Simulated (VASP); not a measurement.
Input:

```xyz
2
Lattice="11.0000 0.0000 0.0000 0.0000 11.5000 0.0000 0.0000 0.0000 12.0000" Properties=species:S:1:pos:R:3 pbc="T T T"
N      5.5000     5.7500     5.4500
N      5.5000     5.7500     6.5500
```

These are r2SCAN meta-GGA, VASP's PBE PAW potentials (set 64) (plane waves; VASP) values and carry that method's errors. Run with PREC = Normal, EDIFF = 1E-5, 400 eV cut-off, 1×1×1 Γ-centred mesh, Gaussian smearing of 0.010 eV, potentials N.

The box is held fixed and only the ions move. At this cut-off the listed pressures carry a Pulay error. The standard N potential at this cut-off also makes the short N–N bond slightly too long, by about as much as the bond changes here, so the small stretch and its energy gain belong to these settings and not to r2SCAN itself.

Task: The ions are relaxed. What does this cell relax into?

Result: 
```xyz
2
Lattice="11.0000 0.0000 0.0000 0.0000 11.5000 0.0000 0.0000 0.0000 12.0000" Properties=species:S:1:pos:R:3 pbc="T T T"
N      5.5000     5.7500     5.4443
N      5.5000     5.7500     6.5557
```

Task: How much energy does the relaxation gain?

Result: The energy (σ→0) changes by -5.9 meV/atom, in 4 ionic steps.

```tsv
step	E(σ→0) (eV)	max force (eV/Å)	pressure (GPa)	volume (Å³)
1	-18.1436	1.891	-0.06	1518.00
2	-16.6012	14.583	-0.76	1518.00
3	-18.1550	0.129	-0.14	1518.00
4	-18.1553	0.003	-0.13	1518.00
```

The cell is a molecule in a box.
